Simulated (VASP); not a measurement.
## A slab model of Pb(111), strained

Wanted: how Pb(111), strained relaxes, and what it costs to take an electron out.

Calculated with VASP 6.6.1; PBE with D3(BJ); plane waves and PAW (Pb).

Report form: the programs' logs are mostly left out.

## (1) Starting point

The cell holds 4 atoms: 4 Pb. Its edges and angles: a = 3.585 Å, b = 3.585 Å, c = 26.411 Å, α = 90.0°, β = 90.0°, γ = 120.0°. Vacuum lies along c.

As a file:

```cif
data_structure
_symmetry_space_group_name_H-M 'P 1'
_symmetry_Int_Tables_number 1
_cell_length_a 3.5850
_cell_length_b 3.5850
_cell_length_c 26.4109
_cell_angle_alpha 90.000
_cell_angle_beta 90.000
_cell_angle_gamma 120.000
_cell_volume 293.97
loop_
_atom_site_label
_atom_site_type_symbol
_atom_site_fract_x
_atom_site_fract_y
_atom_site_fract_z
_atom_site_occupancy
Pb1 Pb 0.00000 0.00000 0.34077 1
Pb2 Pb 0.66667 0.33333 0.44692 1
Pb3 Pb 0.33333 0.66667 0.55308 1
Pb4 Pb 0.00000 0.00000 0.65923 1
```

## (2) Surface relaxation

All atoms relax at the fixed cell.

INCAR reads:

```
SYSTEM = Pb
PREC = Normal
ENCUT = 300
EDIFF = 1E-05
NELM = 120
ISMEAR = -1
SIGMA = 0.1
LREAL = .FALSE.
ALGO = Fast
GGA = PE
IVDW = 12
NBANDS = 14
LORBIT = 11
LWAVE = .FALSE.
LCHARG = .FALSE.
KPAR = 2
LASPH = .TRUE.
IBRION = 2
NSW = 40
ISIF = 2
EDIFFG = -0.03
POTIM = 0.4
MAXMIX = 40
IDIPOL = 3
LDIPOL = .TRUE.
DIPOL = 0.5 0.5 0.5
```

POSCAR reads:

```
Pb
1.0
    3.5850313800      0.0000000000      0.0000000000
   -1.7925156900      3.1047282500      0.0000000000
    0.0000000000      0.0000000000     26.4109222428
Pb
4
Direct
    0.0000000000      0.0000000000      0.3407681079
    0.6666666700      0.3333333300      0.4469227026
    0.3333333300      0.6666666700      0.5530772974
    0.0000000000      0.0000000000      0.6592318921
```

KPOINTS reads:

```
Automatic mesh
0
Gamma
12 12 1
0 0 0
```

The projector-augmented-wave data sets are Pb (PBE family, release 64).

Command:

```console
mpirun -np 2 vasp_std
```

The job ended after 29 s (2 MPI ranks of Intel Xeon Platinum 8259CL at 2.50GHz (Skylake/Cascade Lake), shared host; peak memory 0.38 GiB; 57 s of CPU time).

Dispersion corrections of this kind ignore metallic screening and tend to overbind metals. The data set Pb keeps the semicore shell frozen, which is cheaper and a little less accurate. The run keeps the 12 symmetry operations of its start, so it cannot find a distortion of lower symmetry.

The steps of the relaxation:

| step | energy less that of the first step (eV) | largest force (eV/Å) |
| --- | --- | --- |
| 1 | 0.0000 | 0.1090 |
| 2 | -0.0013 | 0.0965 |
| 3 | -0.0044 | 0.0572 |
| 4 | -0.0061 | 0.0408 |
| 5 | -0.0063 | 0.0246 |

The atoms that moved most (Å):

| atom | dx | dy | dz | length |
| --- | --- | --- | --- | --- |
| Pb2 | 0.000 | 0.000 | -0.035 | 0.035 |
| Pb3 | 0.000 | 0.000 | 0.035 | 0.035 |
| Pb1 | 0.000 | 0.000 | 0.024 | 0.024 |
| Pb4 | 0.000 | 0.000 | -0.024 | 0.024 |

The relaxed structure:

```xyz
4
Lattice="3.5850 0.0000 0.0000 -1.7925 3.1047 0.0000 0.0000 0.0000 26.4109" Properties=species:S:1:pos:R:3
Pb    0.0000    0.0000    9.0245
Pb    1.7925    1.0349   11.7685
Pb    0.0000    2.0698   14.6424
Pb    0.0000    0.0000   17.3864
```

Numbers from this step:

| Quantity | Value |
| --- | --- |
| electronic cycles | 37 |
| electrons | 16 |
| free energy (TOTEN) | -15.19 eV |
| energy at zero smearing | -15.15 eV |
| Fermi energy | -0.2347 eV |
| metallic | yes |
| dipole moment | 0, 0, 0 e·Å |

The run ended after 5 ionic steps, 0.006 eV below its first step, once the forces on the free atoms met EDIFFG = -0.03.

## (3) Potential and states of the slab

A static run writes the electrostatic potential without exchange and correlation (LVHAR), which is flat in the vacuum and gives the level to count from. The dipole correction cancels the field that unlike faces would set up across the vacuum.

INCAR reads:

```
SYSTEM = Pb
PREC = Normal
ENCUT = 300
EDIFF = 1E-06
NELM = 120
ISMEAR = -1
SIGMA = 0.1
LREAL = .FALSE.
ALGO = Fast
GGA = PE
IVDW = 12
NBANDS = 22
LORBIT = 11
LWAVE = .FALSE.
LCHARG = .TRUE.
LASPH = .TRUE.
IDIPOL = 3
LDIPOL = .TRUE.
DIPOL = 0.5 0.5 0.5
LVHAR = .TRUE.
LVACPOTAV = .TRUE.
LELF = .TRUE.
NEDOS = 1500
```

POSCAR reads:

```
Pb
1.0
    3.5850313800      0.0000000000      0.0000000000
   -1.7925156900      3.1047282500      0.0000000000
    0.0000000000      0.0000000000     26.4109222428
Pb
4
Direct
    0.0000000000      0.0000000000      0.3416952955
    0.6666666700      0.3333333300      0.4455935717
    0.3333333300      0.6666666700      0.5544064283
    0.0000000000      0.0000000000      0.6583047045
```

KPOINTS is that of step 2.

KPOINTS_OPT reads:

```
Line mode
14
Line-mode
Reciprocal
  0.00000000   0.00000000   0.00000000 GAMMA
  0.50000000   0.00000000   0.00000000 M

  0.50000000   0.00000000   0.00000000 M
  0.33333333   0.33333333   0.00000000 K

  0.33333333   0.33333333   0.00000000 K
  0.00000000   0.00000000   0.00000000 GAMMA
```

Command:

```console
mpirun -np 2 vasp_std
```

Elapsed: 33 s, on 2 MPI ranks; peak memory 0.37 GiB; 64 s of CPU time.

This step gave:

```
electronic cycles                          : 22
Fermi energy                               : -0.2354 eV
DOS at the Fermi level                     : 2.237 states/eV/cell
vacuum levels                              : 3.646, 3.646 eV
work functions of the upper and lower face : 3.881, 3.881 eV
```

Electronic bands along the path, in eV, zero at the Fermi level; # counts the bands kept:

| point | #5 | #6 | #7 | #8 | #9 | #10 | #11 | #12 |
| --- | --- | --- | --- | --- | --- | --- | --- | --- |
| Γ | -3.13 | -1.18 | 1.37 | 3.18 | 3.69 | 4.60 | 4.68 | 5.22 |
| 0.46 of the way | -2.25 | -0.69 | 0.20 | 0.83 | 1.72 | 2.31 | 2.94 | 3.34 |
| M | -3.67 | -2.84 | -2.53 | -1.96 | 0.81 | 1.47 | 2.03 | 2.17 |
| 0.46 of the way | -3.35 | -2.51 | -2.27 | -1.73 | 0.16 | 0.44 | 0.89 | 1.90 |
| K | -2.29 | -2.29 | -2.09 | -1.35 | -1.35 | -0.85 | -0.08 | -0.08 |
| 0.46 of the way | -1.67 | -1.00 | -0.64 | -0.10 | 0.56 | 0.74 | 1.88 | 2.55 |
| Γ | -3.13 | -1.18 | 1.37 | 3.18 | 3.69 | 4.60 | 4.68 | 5.22 |

The density of states has structure finer than the step of the table below, so its rows give means over 1 eV, whole bins alone (the curve runs from -12.0 to 7.91 eV). Peaks (eV: height): total 3.1: 4.62, 4.5: 4.62, 5.7: 4.62, 7.2: 5.56; Pb s -6.9: 2.80; Pb p -2.1: 2.24, 2.2: 2.10, 3.1: 2.60, 4.4: 2.18; Pb d 3.1: 0.312, 4.5: 0.267, 7.3: 1.11.

Means over bins of 0.072 eV. Table of density of states by energy, zero at the Fermi level; means over each step; values in states/eV/cell:

| energy (eV) | total | Pb s | Pb p | Pb d |
| --- | --- | --- | --- | --- |
| -11 | 0.435 | 0.337 | 0.0128 | 1.3e-5 |
| -10 | 0.948 | 0.722 | 0.0505 | 0.00157 |
| -9 | 1.56 | 1.20 | 0.0959 | 0.00713 |
| -8 | 2.53 | 2.06 | 0.107 | 0.0190 |
| -7 | 2.49 | 2.17 | 0.0502 | 0.0149 |
| -6 | 0.0446 | 0.0400 | 3.8e-4 | 1.8e-4 |
| -5 | 0 | 0 | 0 | 0 |
| -4 | 0.127 | 0.00225 | 0.0793 | 8.9e-4 |
| -3 | 1.35 | 0.0373 | 0.831 | 0.0190 |
| -2 | 3.02 | 0.144 | 1.85 | 0.0622 |
| -1 | 2.36 | 0.172 | 1.37 | 0.0596 |
| 0 | 2.06 | 0.106 | 1.21 | 0.0935 |
| 1 | 2.80 | 0.118 | 1.58 | 0.163 |
| 2 | 3.11 | 0.0839 | 1.82 | 0.196 |
| 3 | 3.66 | 0.0749 | 2.06 | 0.245 |
| 4 | 3.22 | 0.0581 | 1.59 | 0.194 |
| 5 | 3.57 | 0.0409 | 1.36 | 0.192 |
| 6 | 4.23 | 0.0567 | 0.982 | 0.450 |
| 7 | 4.56 | 0.0682 | 0.518 | 0.786 |

Zero at the Fermi level. The planar average of the electrostatic potential by height:

height (Å), planar average of the electrostatic potential (eV) and a bar from the least value:
```
      0.0       3.88 ##############################
      0.5       3.88 ##############################
      1.0       3.88 ##############################
      1.5       3.88 ##############################
      2.0       3.88 ##############################
      2.5       3.88 ##############################
      3.0       3.88 ##############################
      3.5       3.88 ##############################
      4.0       3.88 ##############################
      4.5       3.88 ##############################
      5.0       3.88 ##############################
      5.5       3.87 ##############################
      6.0       3.85 ##############################
      6.5       3.77 ##############################
      7.0       3.53 #############################
      7.5       2.79 ############################
      8.0      -0.63 ####################
      8.5      -6.89 ######
      9.0      -9.81 
      9.5      -7.59 #####
     10.0      -1.72 ##################
     10.5       0.90 #######################
     11.0      -4.21 ############
     11.5      -9.12 ##
     12.0      -9.31 #
     12.5      -4.64 ###########
     13.0       0.87 #######################
     13.5       0.19 ######################
     14.0      -5.72 #########
     14.5      -9.69 
     15.0      -8.55 ###
     15.5      -3.09 ###############
     16.0       1.07 ########################
     16.5      -2.80 ###############
     17.0      -8.37 ###
     17.5      -9.65 
     18.0      -5.89 #########
     18.5       0.40 ######################
     19.0       2.97 ############################
     19.5       3.60 #############################
     20.0       3.79 ##############################
     20.5       3.85 ##############################
     21.0       3.87 ##############################
     21.5       3.88 ##############################
     22.0       3.88 ##############################
     22.5       3.88 ##############################
     23.0       3.88 ##############################
     23.5       3.88 ##############################
     24.0       3.88 ##############################
     24.5       3.88 ##############################
     25.0       3.88 ##############################
     25.5       3.88 ##############################
     26.0       3.88 ##############################
```

Density of states in the PAW spheres, an atom over height of the layer and energy from the Fermi level.

Values in states/eV, 22 rows by 4 columns, each cell a mean:
```
0.362 0.261 0.261 0.362
0.424 0.318 0.318 0.424
0.429 0.316 0.316 0.429
0.455 0.390 0.390 0.455
0.426 0.358 0.358 0.426
0.444 0.445 0.445 0.444
0.512 0.631 0.631 0.512
0.394 0.533 0.533 0.394
0.285 0.371 0.371 0.285
0.114 0.189 0.189 0.114
0.060 0.120 0.120 0.060
0.011 0.022 0.022 0.011
0.000 0.001 0.001 0.000
0.000 0.000 0.000 0.000
0.000 0.000 0.000 0.000
0.000 0.000 0.000 0.000
0.000 0.000 0.000 0.000
0.015 0.022 0.022 0.015
0.267 0.367 0.367 0.267
0.686 0.668 0.668 0.686
0.708 0.526 0.526 0.708
0.613 0.588 0.588 0.613
```
Columns: height of the layer (Å) from 9 to 17.4; rows upwards: energy from the Fermi level (eV) from -7.9 to 0.5.

Electrostatic potential energy in the ca plane at fractional y = 0.000, with atoms of Pb within 0.2 Å of it. With pseudopotentials it is smooth inside the atoms' cores, unlike the true potential.

Ten even steps from '0' (-32 eV) to '9' (4 eV), each cell a mean:
```
99996200014899999999999999962000048999999999
99997411136999999999999999984211268999999999
99999855578998777999987778998655689999999999
99999998999987545899865458999988999999999999
99999999999986445799864457999999999999999999
99999987789997656899976568999877899999999999
99998632357999888999998889986323479999999999
99996300015899999999999999973000148999999999
99985100003899999999999999962000037999999999
```
Columns run along c (16.0 Å, from fractional 0.24 to 0.85 of the cell; values clipped at the 3rd and 97th percentile), rows up along a (3.6 Å). Atoms in or near the plane, at fractional coordinates: Pb at (0.34, 0.00), Pb at (0.66, 0.00).

Valence density in the ca plane at fractional y = 0.000, with atoms of Pb within 0.2 Å of it. It is the smooth field of the valence electrons, not physical close to the nuclei.

Ten even steps from '0' (0.00 e/Å³) to '9' (0.24 e/Å³), each cell a mean:
```
00137974588543332211223333478645995200000000
00125898887544444322234444468989973100000000
00013578865445676433456765445788742100000000
00011345443356888644578876433454321000000000
00001234433357898644578886433344321000000000
00012466654346787543467875434566531000000000
00024799986445555322345654457899853100000000
00136987788544433222223444468867984100000000
00137963478643332211122333478534895200000000
```
Columns run along c (16.0 Å, from fractional 0.24 to 0.85 of the cell), rows up along a (3.6 Å). Atoms in or near the plane, at fractional coordinates: Pb at (0.34, 0.00), Pb at (0.66, 0.00).

ELF in the ca plane at fractional y = 0.000, with atoms of Pb within 0.2 Å of it. It is the smooth field of the valence electrons, not physical close to the nuclei.

Values, 5 rows by 16 columns, each cell a mean:
```
0.24 0.79 0.94 0.84 0.40 0.31 0.18 0.16 0.30 0.38 0.81 0.94 0.82 0.28 0.03 0.00
0.10 0.44 0.69 0.51 0.39 0.67 0.42 0.38 0.67 0.41 0.48 0.69 0.48 0.12 0.01 0.00
0.06 0.22 0.37 0.29 0.43 0.80 0.53 0.48 0.80 0.47 0.28 0.38 0.24 0.06 0.01 0.00
0.14 0.58 0.82 0.65 0.38 0.55 0.34 0.31 0.55 0.38 0.61 0.83 0.62 0.17 0.02 0.00
0.27 0.83 0.95 0.87 0.42 0.26 0.14 0.13 0.25 0.39 0.84 0.95 0.86 0.32 0.03 0.00
```
Columns run along c (16.0 Å, from fractional 0.24 to 0.85 of the cell), rows up along a (3.6 Å). Atoms in or near the plane, at fractional coordinates: Pb at (0.34, 0.00), Pb at (0.66, 0.00).

The map of layer states is cut here 0.5 eV above the Fermi level, so it leaves out the states above that.

The vacuum level lies 3.88 eV above the Fermi level at the upper face; both faces agree, as the slab has next to no dipole.

The program found no field-free point at its default tolerance, but its printed level agrees with the flat part of the planar average.

On this mesh the fine structure of the density of states is sampling noise, and high empty states may be cut by the number of bands.

## (4) The slab in a field, field -0.1

A field across the slab, with the atoms held, gives the electronic response: the dipole changes linearly with the field, and the energy has a linear term from the slab's own dipole and a quadratic one from its polarisability.

INCAR reads:

```
SYSTEM = Pb
PREC = Normal
ENCUT = 300
EDIFF = 1E-06
NELM = 120
ISMEAR = -1
SIGMA = 0.1
LREAL = .FALSE.
ALGO = Fast
GGA = PE
IVDW = 12
NBANDS = 14
LORBIT = 11
LWAVE = .FALSE.
LCHARG = .FALSE.
KPAR = 2
LASPH = .TRUE.
IDIPOL = 3
LDIPOL = .TRUE.
DIPOL = 0.5 0.5 0.5
EFIELD = -0.1
LVHAR = .TRUE.
```

POSCAR is that of step 3.

KPOINTS is that of step 3.

Command:

```console
mpirun -np 2 vasp_std
```

Elapsed: 24 s, on 2 MPI ranks; peak memory 0.36 GiB.

This step gave:

| Quantity | Value |
| --- | --- |
| electronic cycles | 30 |
| Fermi energy | -0.2363 eV |
| dipole moment | 0, 0, -0.07315 e·Å |

The planar average of the electrostatic potential oscillates, so the rows of the table below give means over windows of 1 Å about each position, cut where the curve ends. Its maxima inside the range that stand out by 2 % of the span (Å: eV): 6.0: 3.72, 10.4: 1.13, 13.2: 1.56, 16.0: 1.13, 25.9: 4.56. Its minima: 0.5: 3.20, 9.1: -9.84, 11.8: -9.91, 14.6: -9.91, 17.3: -9.84.

Zero at the Fermi level. Table of planar average of the electrostatic potential by height; means over each step:

height (Å), planar average of the electrostatic potential (eV) and a bar from the least value:
```
        0       3.44 ############################
        1       3.26 ###########################
        2       3.36 ###########################
        3       3.46 ############################
        4       3.56 ############################
        5       3.65 ############################
        6       3.71 ############################
        7       3.40 ############################
        8      -1.16 #################
        9      -8.92 
       10      -2.27 ###############
       11      -4.16 ###########
       12      -8.47 #
       13      -0.24 ###################
       14      -5.34 ########
       15      -7.77 ###
       16      -0.44 ###################
       17      -7.61 ###
       18      -5.44 ########
       19       2.73 ##########################
       20       3.87 #############################
       21       4.06 #############################
       22       4.17 #############################
       23       4.27 ##############################
       24       4.37 ##############################
       25       4.47 ##############################
       26       4.49 ##############################
```

VASP counts the dipole in electrons times Å, so a positive number points the physical dipole along −c. A positive EFIELD is likewise a physical field along −c.

Energy at zero smearing: -15.15315 eV.

## (5) The slab in a field, field 0.1

Changes to INCAR since step 4:

```diff
@@ -20,3 +20,3 @@
 DIPOL = 0.5 0.5 0.5
-EFIELD = -0.1
+EFIELD = 0.1
 LVHAR = .TRUE.
```

POSCAR is that of step 4.

KPOINTS is that of step 4.

Command:

```console
mpirun -np 2 vasp_std
```

It took 23 s on 2 MPI ranks; peak memory 0.36 GiB.

This step gave:

```yaml
dipole_moment: 0, 0, 0.07315 e·Å
```

Zero at the Fermi level. The planar average of the electrostatic potential by height:

| height (Å) | planar average of the electrostatic potential (eV) |
| --- | --- |
| 0 | 3.88 |
| 1 | 4.51 |
| 2 | 4.41 |
| 3 | 4.31 |
| 4 | 4.21 |
| 5 | 4.11 |
| 6 | 3.98 |
| 7 | 3.58 |
| 8 | -0.632 |
| 9 | -9.81 |
| 10 | -1.72 |
| 11 | -4.21 |
| 12 | -9.31 |
| 13 | 0.866 |
| 14 | -5.73 |
| 15 | -8.55 |
| 16 | 1.07 |
| 17 | -8.37 |
| 18 | -5.89 |
| 19 | 2.95 |
| 20 | 3.70 |
| 21 | 3.69 |
| 22 | 3.60 |
| 23 | 3.50 |
| 24 | 3.40 |
| 25 | 3.30 |
| 26 | 3.23 |

Energy at zero smearing: -15.15315 eV.

## (6) Putting the energies together

This step: slab, PBE + D3(BJ); plane waves and PAW (VASP 6.6.1).

Derived from the runs above.

Numbers from this step:

- polarisability per area of the slab or monolayer: 0.9463 Å

VASP counts both for electrons: a positive EFIELD is a field along -c, and a positive dipole, in electrons times A, points along -c. Field, by row:

| EFIELD (eV/Å) | dipole along z (e Å) | energy change (eV) |
| --- | --- | --- |
| -0.1 | -0.07315 | -0.003657 |
| 0 | 0 | 0 |
| 0.1 | 0.07315 | -0.003657 |

The polarisability is the slope of the dipole against the field, as a volume for each unit of area.

## (7) Slab, bad settings

This step: PBE with D3(BJ); plane waves and PAW (Pb) (VASP 6.6.1).

As a lesson, the run is repeated with a fault in its input.

Changes to INCAR since step 5:

```diff
@@ -3,4 +3,4 @@
 ENCUT = 300
-EDIFF = 1E-06
-NELM = 120
+EDIFF = 1E-16
+NELM = 75
 ISMEAR = -1
@@ -20,3 +20,3 @@
 DIPOL = 0.5 0.5 0.5
-EFIELD = 0.1
 LVHAR = .TRUE.
+LVACPOTAV = .TRUE.
```

POSCAR is that of step 5.

KPOINTS is that of step 5.

Command:

```console
mpirun -np 2 vasp_std
```

Elapsed: 38 s, on 2 MPI ranks; peak memory 0.37 GiB.

The fault in the input: threshold below the noise. The run ended without an error; the comparison shows what it cost.

Against the run that it repeats, NBANDS also differs.

The two runs compared:

| quantity | this run | the run it repeats | difference |
| --- | --- | --- | --- |
| energy at zero smearing (eV) | -15.149 | -15.149 | -1.0e-8 |
| free energy (TOTEN) (eV) | -15.185 | -15.185 | -1.0e-9 |
| electronic cycles | 59 | 22 | 37 |

The energy stays within 0.1 meV an atom.

## (8) Outcome

```
work function of the clean slab                  : 3.88 eV
polarisability per area of the slab or monolayer : 0.946 Å
```

**Reading.** The work function is 3.88 eV at both faces. The atom that ends on top (Pb) moved inwards by 0.02 Å, counted from the mean of all atoms. Spin-orbit coupling is left out, which matters for the heavy elements here. The cell in the plane was kept as given and was not relaxed here.

[Lines on the potential files, build, host, timing and source positions are cut from VASP's logs without a mark.]

[Logs are printed without paths, hosts, clocks, repeated set-up lines and the standing remarks that a program may print on its own settings, such as how far it seeks lower states.]

[Hosts, paths, dates, database ids (printed as entryN), source tags and the programs' standing remarks are cut or masked in the printed files.]

[Runs that stopped without an error message from VASP are left out.]

[In band tables of VASP the shares of atoms and orbitals are scaled to a sum of 1 inside the atoms' spheres.]
